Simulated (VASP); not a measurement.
VASP runs on NbN (rock salt) share one base input (PBE GGA, plane waves, VASP's PBE PAW potentials (set 64)) and change the settings named in each case.

**INCAR**
```
SYSTEM=NbN
PREC=Accurate; ENCUT=520; LREAL=.FALSE.
LASPH=.TRUE.
EDIFF=1E-6; NELM=100; ALGO=Normal
LMAXMIX=4
ISMEAR=1; SIGMA=0.1
GGA=PE
ISIF=2
LWAVE=.FALSE.; LCHARG=.FALSE.
```

KPOINTS:
```
Automatic mesh
0
Gamma
13 13 13
0 0 0
```

File POSCAR:
```
NbN
1
    0.0000000000     2.1950000000     2.1950000000
    2.1950000000     0.0000000000     2.1950000000
    2.1950000000     2.1950000000     0.0000000000
Nb N
1 1
Direct
  0.0000000000   0.0000000000   0.0000000000
  0.5000000000   0.5000000000   0.5000000000
```

POTCAR, in this order: Nb_sv N (PBE.64 set). Program: vasp_std.

```tsv
change	E(σ→0) (eV/atom)	pressure (GPa)
base run	-10.2664	6.13
ENCUT = 800, POTCAR Nb_sv N_h (PBE.64 set)	-10.2694	[?]
POTCAR Nb_pv N (PBE.64 set)	-10.0617	[?]
POTCAR Nb_sv N_s (PBE.64 set)	-10.2690	6.15
ENCUT = 800	-10.2698	6.18
```

Question: Some entries are withheld; supply them.

Answer: 
- ENCUT = 800, POTCAR Nb_sv N_h (PBE.64 set), pressure (GPa): 4.74
- POTCAR Nb_pv N (PBE.64 set), pressure (GPa): 14.25

Energies of different potentials or functionals have different zeros.

Left out are runs that ran out of time, are held back, or changed the cell or the kind of run, fixed moments of cells without a moment, rows past the twelfth, gaps on odd meshes, pressures of charged cells and columns that move by less than the noise.

The compound is NbN in the rock salt structure, the cubic δ form, which competes with hexagonal ones. The cell was not relaxed at this level.
